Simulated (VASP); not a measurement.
```
CELL_PARAMETERS angstrom
     -2.86350     2.84118     1.59930
      2.86350    -2.84118     1.59930
      2.86350     2.84118    -1.59930
ATOMIC_POSITIONS crystal
  Sn 0.25000 0.75000 0.50000
  Sn 0.00000 0.00561 0.00561
```

The base run (VASP): PBE GGA, plane waves, VASP's PBE PAW potentials (set 64). Numerical set-up: 400 eV cut-off, 12×12×12 Γ-centred mesh, first-order Methfessel-Paxton smearing of 0.10 eV, potentials Sn_d.

One setting is varied; ΔE counts from the most expensive setting. The base run took about 2 core-minutes. Times come from single runs on busy shared machines, so they are rough: good to a factor of about 2.

The pressure holds a Pulay error that falls with the cut-off, as the column shows.

```csv
setting,cost over the base run,electronic steps,ΔE (meV/atom),pressure (GPa)
ENCUT = 300,within a factor of 2,11,0.1,4.85
ENCUT = 350,within a factor of 2,11,1.3,4.89
base run,reference,11,0.1,5.27
ENCUT = 550,about 2 times,11,0.1,5.29
ENCUT = 575,about 2 times,11,0.1,5.31
ENCUT = 625,about 2 times,11,0.0,5.34
ENCUT = 700,about 3 times,11,0.0,5.34
ENCUT = 775,about 3 times,11,0.0,5.34
```

Left out are runs that failed, have no time on record or changed the cell.

The compound is Sn in the beta structure. The cell was not relaxed at this level, it is distorted from the ideal structure.
